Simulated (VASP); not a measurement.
Level of theory: PBE GGA, VASP's PBE PAW potentials (set 64) (plane waves; VASP).

The input files of a VASP run:

### INCAR
```
# general
SYSTEM   =  Ga35GeN35
PREC     =  Normal
ENCUT    =  400   # plane-wave cut-off (eV)
LREAL    =  Auto
LASPH    =  T
ISYM     =  0
NELECT   =  283.0

# electronic loop
EDIFF    =  1E-5   # SCF stop (eV)
NELM     =  100
NELMIN   =  4
ALGO     =  Fast   # Davidson, then RMM-DIIS
LMAXMIX  =  4

# smearing
ISMEAR   =  0   # Gaussian
SIGMA    =  0.05

# functional
GGA      =  PE

# spin
ISPIN    =  2   # spin-polarised
MAGMOM   =  71*0.0423
NUPDOWN  =  3

# ions
IBRION   =  2   # conjugate gradients
NSW      =  70
ISIF     =  2
EDIFFG   =  -0.03

# output
LWAVE    =  T
LCHARG   =  F
LORBIT   =  10
```

File KPOINTS:
```
Automatic
0
gamma
1 1 1
```

File POSCAR:
```
Ga35GeN35
1
    4.8683178924    -8.4321738171     0.0000000000
    4.8683178924     8.4321738171     0.0000000000
    0.0000000000     0.0000000000    10.5562839808
Ga N Ge
35 35 1
Direct
  0.2222220000   0.1111110000   0.2500000000
  0.1111110000   0.2222220000   0.0000000000
  0.2222220000   0.1111110000   0.7500000000
  0.1127000000   0.2248900000   0.4956640000
  0.2187080000   0.4469560000   0.2467480000
  0.1111110000   0.5555560000   0.0000000000
  0.2222220000   0.4444440000   0.7500000000
  0.1112340000   0.5590860000   0.5018810000
  0.2222220000   0.7777780000   0.2500000000
  0.1111110000   0.8888890000   0.0000000000
  0.2222220000   0.7777780000   0.7500000000
  0.1111110000   0.8888890000   0.5000000000
  0.5555560000   0.1111110000   0.2500000000
  0.4444440000   0.2222220000   0.0000000000
  0.5555560000   0.1111110000   0.7500000000
  0.4444440000   0.2222220000   0.5000000000
  0.5555560000   0.4444440000   0.2500000000
  0.4444440000   0.5555560000   0.0000000000
  0.5555560000   0.4444440000   0.7500000000
  0.5555560000   0.7777780000   0.2500000000
  0.4444440000   0.8888890000   0.0000000000
  0.5555560000   0.7777780000   0.7500000000
  0.4444440000   0.8888890000   0.5000000000
  0.8888890000   0.1111110000   0.2500000000
  0.7777780000   0.2222220000   0.0000000000
  0.8888890000   0.1111110000   0.7500000000
  0.7777780000   0.2222220000   0.5000000000
  0.8888890000   0.4444440000   0.2500000000
  0.7777780000   0.5555560000   0.0000000000
  0.8888890000   0.4444440000   0.7500000000
  0.7777780000   0.5555560000   0.5000000000
  0.8888890000   0.7777780000   0.2500000000
  0.7777780000   0.8888890000   0.0000000000
  0.8888890000   0.7777780000   0.7500000000
  0.7777780000   0.8888890000   0.5000000000
  0.2154690000   0.1095280000   0.4395510000
  0.1145830000   0.2207690000   0.1870090000
  0.2222220000   0.1111110000   0.9385000000
  0.1044290000   0.2203970000   0.6881240000
  0.1060430000   0.5509090000   0.1852870000
  0.2222220000   0.4444440000   0.9385000000
  0.1092280000   0.5532280000   0.6931700000
  0.2255020000   0.7805400000   0.4337500000
  0.1111110000   0.8888890000   0.1885000000
  0.2222220000   0.7777780000   0.9385000000
  0.1111110000   0.8888890000   0.6885000000
  0.5555560000   0.1111110000   0.4385000000
  0.4444440000   0.2222220000   0.1885000000
  0.5555560000   0.1111110000   0.9385000000
  0.4444440000   0.2222220000   0.6885000000
  0.5584480000   0.4448090000   0.4374250000
  0.4422830000   0.5499290000   0.1909570000
  0.5555560000   0.4444440000   0.9385000000
  0.4474310000   0.5547470000   0.6873570000
  0.5600820000   0.7825000000   0.4408240000
  0.4444440000   0.8888890000   0.1885000000
  0.5555560000   0.7777780000   0.9385000000
  0.4444440000   0.8888890000   0.6885000000
  0.8888890000   0.1111110000   0.4385000000
  0.7777780000   0.2222220000   0.1885000000
  0.8888890000   0.1111110000   0.9385000000
  0.7777780000   0.2222220000   0.6885000000
  0.8888890000   0.4444440000   0.4385000000
  0.7777780000   0.5555560000   0.1885000000
  0.8888890000   0.4444440000   0.9385000000
  0.7777780000   0.5555560000   0.6885000000
  0.8888890000   0.7777780000   0.4385000000
  0.7777780000   0.8888890000   0.1885000000
  0.8888890000   0.7777780000   0.9385000000
  0.7777780000   0.8888890000   0.6885000000
  0.4424500000   0.5490700000   0.4991010000
```

POTCAR, in this order: Ga N Ge (PBE.64 set). Program: vasp_gam.

The resulting files:

**OSZICAR**
```
...
RMM:   3    -0.425238121411E+03   -0.37495E-03   -0.57142E-03   786   0.151E-01    0.777E-02
RMM:   4    -0.425238004399E+03    0.11701E-03   -0.74645E-04   728   0.618E-02    0.332E-02
RMM:   5    -0.425238010337E+03   -0.59387E-05   -0.22394E-04   760   0.320E-02    0.145E-02
RMM:   6    -0.425238012717E+03   -0.23798E-05   -0.44093E-05   529   0.135E-02
  11 F= -.42523801E+03 E0= -.42522389E+03  d E =-.637610E-02  mag=     3.0000
       N       E                     dE             d eps       ncg     rms          rms(c)
DAV:   1    -0.425238119843E+03   -0.10951E-03   -0.10907E-01   800   0.843E-01    0.586E-02
RMM:   2    -0.425238283230E+03   -0.16339E-03   -0.19269E-03   721   0.949E-02    0.252E-02
RMM:   3    -0.425238306065E+03   -0.22836E-04   -0.33090E-04   796   0.361E-02    0.188E-02
RMM:   4    -0.425238299983E+03    0.60819E-05   -0.42323E-05   549   0.147E-02
  12 F= -.42523830E+03 E0= -.42522417E+03  d E =-.666337E-02  mag=     3.0000
       N       E                     dE             d eps       ncg     rms          rms(c)
DAV:   1    -0.425239934192E+03   -0.16281E-02   -0.12668E+00   720   0.288E+00    0.185E-01
RMM:   2    -0.425241609551E+03   -0.16754E-02   -0.20337E-02   720   0.313E-01    0.777E-02
RMM:   3    -0.425241879324E+03   -0.26977E-03   -0.36569E-03   798   0.121E-01    0.596E-02
RMM:   4    -0.425241816670E+03    0.62654E-04   -0.40564E-04   731   0.468E-02    0.264E-02
RMM:   5    -0.425241816331E+03    0.33978E-06   -0.13095E-04   731   0.256E-02    0.108E-02
RMM:   6    -0.425241819007E+03   -0.26763E-05   -0.28704E-05   487   0.108E-02
  13 F= -.42524182E+03 E0= -.42522769E+03  d E =-.351902E-02  mag=     3.0000
       N       E                     dE             d eps       ncg     rms          rms(c)
DAV:   1    -0.425241879331E+03   -0.63000E-04   -0.53680E-02   808   0.593E-01    0.386E-02
RMM:   2    -0.425241954697E+03   -0.75366E-04   -0.89454E-04   720   0.655E-02    0.165E-02
RMM:   3    -0.425241967924E+03   -0.13227E-04   -0.16799E-04   701   0.255E-02    0.128E-02
RMM:   4    -0.425241965469E+03    0.24546E-05   -0.17727E-05   442   0.987E-03
  14 F= -.42524197E+03 E0= -.42522784E+03  d E =-.366549E-02  mag=     3.0000
       N       E                     dE             d eps       ncg     rms          rms(c)
DAV:   1    -0.425242701573E+03   -0.73365E-03   -0.64765E-01   736   0.205E+00    0.145E-01
RMM:   2    -0.425243642222E+03   -0.94065E-03   -0.11131E-02   720   0.230E-01    0.615E-02
RMM:   3    -0.425243770735E+03   -0.12851E-03   -0.19066E-03   792   0.872E-02    0.443E-02
RMM:   4    -0.425243734124E+03    0.36612E-04   -0.23662E-04   725   0.353E-02    0.176E-02
RMM:   5    -0.425243735652E+03   -0.15288E-05   -0.69780E-05   675   0.179E-02
  15 F= -.42524374E+03 E0= -.42522960E+03  d E =-.177018E-02  mag=     3.0000
       N       E                     dE             d eps       ncg     rms          rms(c)
DAV:   1    -0.425243738647E+03   -0.45231E-05   -0.47803E-03   864   0.176E-01    0.145E-02
RMM:   2    -0.425243747433E+03   -0.87866E-05   -0.98128E-05   702   0.220E-02    0.658E-03
RMM:   3    -0.425243748813E+03   -0.13802E-05   -0.16805E-05   452   0.872E-03    0.467E-03
RMM:   4    -0.425243748832E+03   -0.18623E-07   -0.33896E-06   413   0.377E-03
  16 F= -.42524375E+03 E0= -.42522962E+03  d E =-.178336E-02  mag=     3.0000
       N       E                     dE             d eps       ncg     rms          rms(c)
DAV:   1    -0.425243837979E+03   -0.89165E-04   -0.59511E-01   736   0.196E+00    0.131E-01
RMM:   2    -0.425244628797E+03   -0.79082E-03   -0.95487E-03   720   0.215E-01    0.567E-02
RMM:   3    -0.425244749490E+03   -0.12069E-03   -0.17204E-03   795   0.824E-02    0.421E-02
RMM:   4    -0.425244716524E+03    0.32966E-04   -0.20324E-04   727   0.331E-02    0.166E-02
RMM:   5    -0.425244717288E+03   -0.76347E-06   -0.58895E-05   623   0.168E-02
  17 F= -.42524472E+03 E0= -.42523059E+03  d E =-.968456E-03  mag=     3.0000
       N       E                     dE             d eps       ncg     rms          rms(c)
DAV:   1    -0.425244718647E+03   -0.21225E-05   -0.29347E-03   864   0.138E-01    0.895E-03
RMM:   2    -0.425244721764E+03   -0.31172E-05   -0.40919E-05   527   0.140E-02    0.401E-03
RMM:   3    -0.425244721962E+03   -0.19837E-06   -0.52023E-06   418   0.512E-03    0.255E-03
RMM:   4    -0.425244721834E+03    0.12818E-06   -0.77763E-07   260   0.211E-03
  18 F= -.42524472E+03 E0= -.42523059E+03  d E =-.973002E-03  mag=     3.0000
       N       E                     dE             d eps       ncg     rms          rms(c)
DAV:   1    -0.425244831720E+03   -0.10976E-03   -0.29449E-01   736   0.138E+00    0.978E-02
RMM:   2    -0.425245264164E+03   -0.43244E-03   -0.51386E-03   720   0.157E-01    0.421E-02
RMM:   3    -0.425245321363E+03   -0.57199E-04   -0.87227E-04   789   0.589E-02    0.297E-02
RMM:   4    -0.425245303472E+03    0.17891E-04   -0.11203E-04   721   0.242E-02    0.107E-02
RMM:   5    -0.425245304292E+03   -0.82008E-06   -0.30290E-05   483   0.119E-02
  19 F= -.42524530E+03 E0= -.42523118E+03  d E =-.582458E-03  mag=     3.0000
       N       E                     dE             d eps       ncg     rms          rms(c)
DAV:   1    -0.425245308812E+03   -0.53401E-05   -0.21096E-03   864   0.117E-01    0.794E-03
RMM:   2    -0.425245311310E+03   -0.24983E-05   -0.32236E-05   501   0.124E-02    0.362E-03
RMM:   3    -0.425245311429E+03   -0.11871E-06   -0.39565E-06   396   0.454E-03    0.226E-03
RMM:   4    -0.425245311309E+03    0.11999E-06   -0.55554E-07   234   0.190E-03
  20 F= -.42524531E+03 E0= -.42523118E+03  d E =-.589475E-03  mag=     3.0000
       N       E                     dE             d eps       ncg     rms          rms(c)
DAV:   1    -0.425245196612E+03    0.11482E-03   -0.22771E-01   736   0.121E+00    0.858E-02
RMM:   2    -0.425245524626E+03   -0.32801E-03   -0.39174E-03   720   0.138E-01    0.374E-02
RMM:   3    -0.425245567966E+03   -0.43339E-04   -0.66239E-04   790   0.518E-02    0.268E-02
RMM:   4    -0.425245553561E+03    0.14405E-04   -0.88310E-05   715   0.216E-02    0.951E-03
RMM:   5    -0.425245553966E+03   -0.40504E-06   -0.22457E-05   459   0.104E-02
  21 F= -.42524555E+03 E0= -.42523142E+03  d E =-.242657E-03  mag=     3.0000
       N       E                     dE             d eps       ncg     rms          rms(c)
DAV:   1    -0.425245590230E+03   -0.36669E-04   -0.19468E-02   736   0.354E-01    0.245E-02
RMM:   2    -0.425245616331E+03   -0.26101E-04   -0.31789E-04   720   0.391E-02    0.105E-02
RMM:   3    -0.425245619288E+03   -0.29578E-05   -0.49530E-05   553   0.145E-02    0.722E-03
RMM:   4    -0.425245618270E+03    0.10179E-05   -0.66317E-06   416   0.599E-03
  22 F= -.42524562E+03 E0= -.42523149E+03  d E =-.306962E-03  mag=     3.0000
       N       E                     dE             d eps       ncg     rms          rms(c)
DAV:   1    -0.425245332069E+03    0.28722E-03   -0.19951E-01   736   0.113E+00    0.788E-02
RMM:   2    -0.425245615250E+03   -0.28318E-03   -0.33802E-03   720   0.127E-01    0.338E-02
RMM:   3    -0.425245653441E+03   -0.38191E-04   -0.57187E-04   794   0.477E-02    0.245E-02
RMM:   4    -0.425245640960E+03    0.12480E-04   -0.72311E-05   689   0.196E-02    0.858E-03
RMM:   5    -0.425245641083E+03   -0.12264E-06   -0.17793E-05   446   0.946E-03
  23 F= -.42524564E+03 E0= -.42523151E+03  d E =-.228126E-04  mag=     3.0000
       N       E                     dE             d eps       ncg     rms          rms(c)
DAV:   1    -0.425245689935E+03   -0.48974E-04   -0.50785E-02   736   0.571E-01    0.392E-02
RMM:   2    -0.425245759258E+03   -0.69323E-04   -0.83600E-04   720   0.629E-02    0.167E-02
RMM:   3    -0.425245768128E+03   -0.88700E-05   -0.13750E-04   670   0.236E-02    0.119E-02
RMM:   4    -0.425245765151E+03    0.29767E-05   -0.17184E-05   443   0.957E-03
  24 F= -.42524577E+03 E0= -.42523163E+03  d E =-.146881E-03  mag=     3.0000
```

File OUTCAR:
```
------------------------ aborting loop because EDIFF is reached ----------------------------------------
  FORCE on cell =-STRESS in cart. coord.  units (eV):
  Direction    XX          YY          ZZ          XY          YZ          ZX
  --------------------------------------------------------------------------------------
  Total      -12.8946370    -14.7918349    -16.6581872     -1.8896862     -1.9865444      3.5079738
  in kB      -23.8374701    -27.3446956    -30.7948988     -3.4933391     -3.6723944      6.4849613
  external PRESSURE =     -27.3256882 kB  Pullay stress =       0.0000000 kB
  volume of cell :      866.68
      direct lattice vectors                 reciprocal lattice vectors
     4.868317892 -8.432173817  0.000000000     0.102704879 -0.059296690  0.000000000
     4.868317892  8.432173817  0.000000000     0.102704879  0.059296690  0.000000000
     0.000000000  0.000000000 10.556283981     0.000000000  0.000000000  0.094730305
  FREE ENERGIE OF THE ION-ELECTRON SYSTEM (eV)
  ---------------------------------------------------
  free  energy   TOTEN  =      -425.2457651510 eV

  energy  without entropy=     -425.2175018005  energy(sigma->0) =     -425.23163348

 total charge

# of ion       s       p       d       tot
------------------------------------------
    1        0.992   1.340   0.356   2.688
    2        0.993   1.342   0.356   2.691
    3        0.991   1.324   0.348   2.664
    4        1.020   1.189   0.277   2.485
    5        1.024   1.190   0.267   2.480
    6        0.993   1.342   0.356   2.691
    7        0.994   1.322   0.348   2.664
    8        1.020   1.189   0.277   2.485
    9        0.992   1.340   0.356   2.688
   10        0.992   1.331   0.350   2.673
   11        0.991   1.325   0.348   2.664
   12        0.996   1.314   0.342   2.651
   13        0.992   1.335   0.352   2.680
   14        0.992   1.330   0.349   2.671
   15        0.992   1.338   0.352   2.683
   16        0.989   1.321   0.347   2.657
   17        0.990   1.322   0.347   2.659
   18        0.989   1.319   0.346   2.653
   19        0.993   1.339   0.353   2.686
   20        0.990   1.321   0.347   2.657
   21        0.992   1.330   0.349   2.671
   22        0.993   1.339   0.353   2.686
   23        0.989   1.321   0.347   2.657
   24        0.992   1.338   0.354   2.684
   25        0.992   1.332   0.350   2.673
   26        0.992   1.332   0.350   2.674
   27        0.992   1.340   0.356   2.688
   28        0.992   1.337   0.354   2.684
   29        0.992   1.331   0.349   2.673
   30        0.992   1.331   0.350   2.673
   31        0.997   1.327   0.348   2.671
   32        0.993   1.332   0.352   2.677
   33        0.992   1.330   0.349   2.671
   34        0.992   1.337   0.353   2.682
   35        0.997   1.327   0.348   2.672
   36        1.246   2.417   0.000   3.663
   37        1.245   2.433   0.000   3.677
   38        1.242   2.429   0.000   3.672
   39        1.242   2.424   0.000   3.667
   40        1.245   2.433   0.000   3.677
   41        1.242   2.436   0.000   3.678
   42        1.242   2.424   0.000   3.667
   43        1.246   2.417   0.000   3.663
   44        1.241   2.437   0.000   3.678
   45        1.242   2.430   0.000   3.672
   46        1.241   2.436   0.000   3.677
   47        1.240   2.438   0.000   3.679
   48        1.241   2.435   0.000   3.677
   49        1.242   2.433   0.000   3.675
   50        1.241   2.438   0.000   3.679
   51        1.251   2.412   0.000   3.663
   52        1.242   2.422   0.000   3.664
   53        1.242   2.433   0.000   3.675
   54        1.253   2.429   0.000   3.683
   55        1.251   2.412   0.000   3.663
   56        1.241   2.435   0.000   3.677
   57        1.242   2.433   0.000   3.675
   58        1.241   2.438   0.000   3.679
   59        1.245   2.425   0.000   3.670
   60        1.241   2.436   0.000   3.677
   61        1.242   2.432   0.000   3.674
   62        1.241   2.437   0.000   3.678
   63        1.245   2.425   0.000   3.670
   64        1.241   2.437   0.000   3.678
   65        1.242   2.432   0.000   3.674
   66        1.241   2.440   0.000   3.681
   67        1.240   2.442   0.000   3.683
   68        1.241   2.436   0.000   3.677
   69        1.242   2.433   0.000   3.676
   70        1.241   2.440   0.000   3.681
   71        1.127   1.086   0.159   2.373
--------------------------------------------------
tot         79.452 132.331  12.195 223.978

 magnetization (x)

# of ion       s       p       d       tot
------------------------------------------
    1        0.008   0.001   0.004   0.013
    2        0.007   0.005   0.007   0.019
    3        0.006  -0.001   0.004   0.008
    4        0.003   0.021   0.009   0.033
    5        0.049   0.081   0.009   0.138
    6        0.007   0.005   0.007   0.019
    7        0.012  -0.002   0.002   0.012
    8        0.003   0.021   0.009   0.033
    9        0.008   0.001   0.004   0.013
   10        0.006  -0.001   0.006   0.011
...
```
(Selected blocks of OUTCAR.)

### CONTCAR
```
Ga35GeN35
   1.00000000000000
     4.8683178924000003   -8.4321738171000007    0.0000000000000000
     4.8683178924000003    8.4321738171000007    0.0000000000000000
     0.0000000000000000    0.0000000000000000   10.5562839808000000
  Ga              N               Ge
    35    35     1
Direct
     0.2214627976276338    0.1104948110011528    0.2484212661078465
     0.1106517180242464    0.2218974363636599    0.9990869897739109
     0.2242170932827776    0.1127175762124970    0.7486447095198006
     0.1081964112650147    0.2207733487608775    0.4966082095942726
     0.2103906108357055    0.4383177495323508    0.2518061415466087
     0.1107342272795829    0.5552054859988946    0.9991191731730756
     0.2258933236671117    0.4462553269845856    0.7498112957300372
     0.1080846357210351    0.5543732685171736    0.4967253021463763
     0.2213904319892017    0.7772068863461609    0.2484230095538334
     0.1115583373107352    0.8890019640324128    0.9994602613600426
     0.2242025078371044    0.7781935490652372    0.7487716671104158
     0.1122471142200286    0.8894780063992991    0.4997126444011820
     0.5543350548118278    0.1103014464379201    0.2498395453947055
     0.4444217673619027    0.2222203861736934    0.0005689448489812
     0.5565559192351475    0.1116161074037970    0.7503264048916587
     0.4448784141541854    0.2226446684321071    0.5009935953461306
     0.5527589653478422    0.4445436132514614    0.2505831039237639
     0.4420168551636468    0.5542246544877893    0.0025992477811987
     0.5603612930442134    0.4450222457279841    0.7525675334565565
     0.5529026357077812    0.7746985805519282    0.2506353634623884
     0.4443643008877968    0.8887395457941546    0.0005331821391798
     0.5603288357875065    0.7819950220376973    0.7526025928600180
     0.4449647838909165    0.8889067601338053    0.5011199638523470
     0.8856388810902853    0.1085633654196749    0.2487972666924072
     0.7778493931681794    0.2222199086557502    0.9994147855801756
     0.8914740381166680    0.1135100212959359    0.7489570137200495
     0.7755629495763464    0.2211096014424784    0.5000637537219064
     0.8855202566066271    0.4434860673586462    0.2487223166610009
     0.7778806061719341    0.5556784550332079    0.0005664539483763
     0.8913965663999889    0.4446018726842991    0.7490680632680280
     0.7805165592170054    0.5588997147361999    0.5021418795879929
     0.8885321437055329    0.7774240017612948    0.2497437773091663
     0.7777859797289718    0.8888758062060743    0.0005693754423565
     0.8919379455507496    0.7793437067335718    0.7508895899816835
     0.7806143350608667    0.8883852819058307    0.5021349647384087
     0.2232291041089548    0.1141210310541805    0.4369508544698161
     0.1074105636096002    0.2182930674435618    0.1867534641993880
     0.2221924731656366    0.1116377348234784    0.9369160589746618
     0.1144242943096534    0.2261157707958558    0.6840221282693483
     0.1073815003007660    0.5553056081415444    0.1868283082564054
     0.2220584211602598    0.4442187766741089    0.9373295747996659
     0.1143969344376133    0.5550154704571570    0.6841242303345715
     0.2233407709245292    0.7759787489903333    0.4369112759450584
     0.1108227577254288    0.8885832079364705    0.1875026058382511
     0.2221994723342226    0.7770513380132202    0.9369535747474057
     0.1138221930902023    0.8902606398268250    0.6873808845300365
     0.5540636294548972    0.1103134068152372    0.4379049887329828
     0.4440303522566941    0.2225882347216847    0.1887437559444924
     0.5552670913144747    0.1109021363519346    0.9382676190261204
     0.4466837568468244    0.2239945645235895    0.6884457845770752
     0.5551087580718550    0.4489080440687513    0.4412215998040206
     0.4357600016780658    0.5511016392996961    0.1929020110416006
     0.5551191971848768    0.4450674032316635    0.9402047203986900
     0.4526693564035044    0.5596792223015061    0.6901771109246100
     0.5551100997269131    0.7727774529469172    0.4413277903477946
     0.4439775981208796    0.8877800932040242    0.1887376450612323
     0.5550590655879681    0.7764582296086897    0.9402220289172702
     0.4466838139490997    0.8893772292997383    0.6885295132842515
     0.8862239424532627    0.1098500971423848    0.4373037469300327
     0.7763652536820257    0.2213771976521820    0.1873590899899843
     0.8891240679940869    0.1110633763617000    0.9369939107626144
     0.7785327282057065    0.2225967425013447    0.6876751076266560
     0.8861788660018256    0.4430411270127949    0.4372824528946531
     0.7744113717387223    0.5548927834577094    0.1887011513641578
     0.8892030059392881    0.4446502717361075    0.9370986851656017
     0.7813324189870552    0.5569934877741262    0.6892615900969568
     0.8910851968765156    0.7788586529692471    0.4378522844630979
     0.7745584059830699    0.8860178679924036    0.1887410114800400
     0.8893060514251864    0.7779017085630635    0.9385430377135118
     0.7812997986112620    0.8910660222110893    0.6892118483325284
     0.4385319974929705    0.5525923712160522    0.5049371661294773
```

At this cut-off the stress carries a Pulay error, which pulls relaxed volumes low. The cell is charged, with a uniform compensating background. The supercell is sampled at Γ alone, which is coarse: total energies, pressure and levels can be off, energies of defects by several tenths of an eV.

The cell is a supercell with a defect, built from GaN (wurtzite): Ge_Ga-vac_N, charge +1. NUPDOWN holds it in a high-spin state with a moment of 3 μB. This is an excited state: the highest filled spin-up level (4.49 eV) lies above the lowest empty spin-down level (2.56 eV). The energy and the relaxed geometry are therefore not those of the defect's ground state.
